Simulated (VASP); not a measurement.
Method: LDA (Ceperley-Alder, Perdew-Zunger), VASP's LDA PAW potentials (set 64) (plane waves; VASP 6.6.1).

VASP ran on this input.

INCAR:
```
SYSTEM=CdTe
PREC=Accurate; ENCUT=500; LREAL=.FALSE.
LASPH=.TRUE.
EDIFF=1E-6; NELM=100; ALGO=Normal
LMAXMIX=4
ISMEAR=0; SIGMA=0.05
IBRION=2; NSW=30; ISIF=3
EDIFFG=-0.01
LWAVE=.FALSE.; LCHARG=.FALSE.
LATTICE_CONSTRAINTS=.FALSE. .FALSE. .TRUE.
```

File KPOINTS:
```
Automatic mesh
0
Gamma
5 5 4
0 0 0
```

File POSCAR:
```
CdTe
1.0
  4.6241929760   0.0000000000   0.0000000000
  0.0000000000   4.6241929760   0.0000000000
  0.0000000000   0.0000000000   6.2498027774
Cd Te
2 2
Cartesian
  0.0000000000   0.0000000000   0.0000000000
  2.3120964880   2.3120964880   3.1249013887
  2.3120964880   0.0000000000   1.5624506944
  0.0000000000   2.3120964880   4.6873520831
```

POTCAR, in this order: Cd Te (LDA.64 set). Program: vasp_std.

The run wrote:

File OUTCAR:
```
 ion  position               nearest neighbor table
   1  0.000  0.000  0.000-   3 2.79   4 2.79   4 2.79   3 2.79
   2  0.500  0.500  0.500-   3 2.79   4 2.79   3 2.79   4 2.79
   3  0.500  0.000  0.250-   1 2.79   2 2.79   2 2.79   1 2.79
   4  0.000  0.500  0.750-   1 2.79   2 2.79   1 2.79   2 2.79
  LATTYP: Found a simple tetragonal cell.
 ALAT       =     4.6241929760
 C/A-ratio  =     1.3515445419
 Subroutine PRICEL returns following result:
  LATTYP: Found a body centered tetragonal cell.
 ALAT       =     4.6241929760
 C/A-ratio  =     1.3515445419
 Subroutine GETGRP returns: Found  8 space group operations
The static configuration has the point symmetry D_2d.
The dynamic configuration has the point symmetry D_2d.
 Subroutine INISYM returns: Found  8 space group operations
 Subroutine IBZKPT returns following result:
 Found     18 irreducible k-points:

 Following reciprocal coordinates:
            Coordinates               Weight
  0.000000  0.000000  0.000000      1.000000
  0.200000  0.000000  0.000000      4.000000
  0.400000  0.000000  0.000000      4.000000
  0.200000  0.200000  0.000000      4.000000
...
```

### OSZICAR
```
       N       E                     dE             d eps       ncg     rms          rms(c)
DAV:   1     0.232323660713E+03    0.23232E+03   -0.16139E+04   792   0.138E+03
DAV:   2     0.554989779307E-01   -0.23227E+03   -0.22762E+03   882   0.334E+02
DAV:   3    -0.123951761419E+02   -0.12451E+02   -0.12220E+02   930   0.785E+01
DAV:   4    -0.125663564492E+02   -0.17118E+00   -0.17114E+00   976   0.794E+00
DAV:   5    -0.125681294018E+02   -0.17730E-02   -0.17729E-02   938   0.845E-01    0.855E+00
DAV:   6    -0.121245129572E+02    0.44362E+00   -0.10681E+00   862   0.112E+01    0.669E+00
DAV:   7    -0.120848032760E+02    0.39710E-01   -0.35743E-01   852   0.333E+00    0.227E+00
DAV:   8    -0.120799351102E+02    0.48682E-02   -0.34707E-02   852   0.217E+00    0.776E-01
DAV:   9    -0.120795312176E+02    0.40389E-03   -0.35916E-03   906   0.634E-01    0.219E-01
DAV:  10    -0.120794002397E+02    0.13098E-03   -0.51321E-04   858   0.220E-01    0.762E-02
DAV:  11    -0.120793993102E+02    0.92944E-06   -0.22517E-04   852   0.141E-01    0.251E-02
DAV:  12    -0.120793964816E+02    0.28286E-05   -0.24444E-05   840   0.536E-02    0.165E-02
DAV:  13    -0.120793971152E+02   -0.63355E-06   -0.43504E-06   876   0.106E-02
   1 F= -.12079397E+02 E0= -.12079397E+02  d E =-.120794E+02
```

**OUTCAR**
```
------------------------ aborting loop because EDIFF is reached ----------------------------------------
  FORCE on cell =-STRESS in cart. coord.  units (eV):
  Direction    XX          YY          ZZ          XY          YZ          ZX
  --------------------------------------------------------------------------------------
  Total       -0.5759750     -0.5759750      0.0003295      0.0000000      0.0000000     -0.0000000
  in kB       -6.9051960     -6.9051960      0.0039506      0.0000000      0.0000000     -0.0000000
  external PRESSURE =      -4.6021471 kB  Pullay stress =       0.0000000 kB
  volume of cell :      133.64
      direct lattice vectors                 reciprocal lattice vectors
     4.624192976  0.000000000  0.000000000     0.216253951  0.000000000  0.000000000
     0.000000000  4.624192976  0.000000000     0.000000000  0.216253951  0.000000000
     0.000000000  0.000000000  6.249802777     0.000000000  0.000000000  0.160005049
  FREE ENERGIE OF THE ION-ELECTRON SYSTEM (eV)
  ---------------------------------------------------
  free  energy   TOTEN  =       -12.0793971152 eV

  energy  without entropy=      -12.0793971152  energy(sigma->0) =      -12.07939712

 reached required accuracy - stopping structural energy minimisation
```
(Selected blocks of OUTCAR.)

The compound is CdTe in the zinc blende structure. This cell is a film held at an in-plane strain of +2 % and +2 %.
